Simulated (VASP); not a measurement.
The system is TaSn.

```
Ta Sn
1.0
     3.67809    0.00000    0.00000
     0.00000    3.67809    0.00000
     0.00000    0.00000    3.79810
Ta Sn
1 1
Direct
  0.00000 0.00000 0.00000
  0.50000 0.50000 0.00000
```

The cell was built by a generator and needn't be a form met in nature.

| Item | Value |
| --- | --- |
| Program | VASP 6.6.1 |
| Task | relaxation of cell and atoms |
| Functional | PBE |
| Potentials or basis | VASP PAW PBE potentials, release 64 (Ta_pv, Sn_d) |
| Cutoff | 520 eV |
| k mesh | 6 × 6 × 6 |
| Occupations | gaussian, width 0.15 eV |
| Spin | no spin polarisation |

At the start: pressure 12.8 GPa; volume 25.69 Å³/atom.

Task: Where does the relaxation end?

Result: Over 11 steps the energy falls by 625.1 meV/atom and the volume is 23.37 Å³/atom (-9.0 %); space group P4/mmm (No. 123, to 0.05 Å).

Step by step:
| step | energy change (eV) | largest force (eV/Å) | pressure (GPa) | volume (Å³) |
| --- | --- | --- | --- | --- |
| 1 | 0.0000 | 0.0000 | 12.84 | 51.38 |
| 2 | 0.1424 | 0.0000 | -15.52 | 66.91 |
| 3 | -0.5140 | 0.0000 | -6.32 | 57.72 |
| 4 | -0.5159 | 0.0000 | -5.58 | 57.38 |
| 5 | -0.9079 | 0.0000 | -4.99 | 52.39 |
| 6 | 2.6721 | 0.0000 | 70.50 | 36.60 |
| 7 | -1.0136 | 0.0000 | -4.63 | 51.11 |
| 8 | -1.1012 | 0.0000 | 6.91 | 43.99 |
| 9 | -1.2293 | 0.0000 | -1.91 | 47.91 |
| 10 | -1.2484 | 0.0000 | 0.90 | 46.39 |
| 11 | -1.2503 | 0.0000 | 0.12 | 46.74 |

Final structure:
```cif
data_structure
_symmetry_space_group_name_H-M 'P 1'
_symmetry_Int_Tables_number 1
_cell_length_a 3.9960
_cell_length_b 3.9960
_cell_length_c 2.9271
_cell_angle_alpha 90.000
_cell_angle_beta 90.000
_cell_angle_gamma 90.000
_cell_volume 46.74
loop_
_atom_site_label
_atom_site_type_symbol
_atom_site_fract_x
_atom_site_fract_y
_atom_site_fract_z
_atom_site_occupancy
Ta1 Ta 0.00000 0.00000 0.00000 1
Sn1 Sn 0.50000 0.50000 0.00000 1
```

Timing: the PBE cell relaxation behind this (2 atoms in its input) took 29 s of wall time on 2 MPI ranks of Intel Xeon 6975P-C (Granite Rapids). The command was `mpirun -np 2 vasp_std > vasp.out`. The host was shared with other jobs.
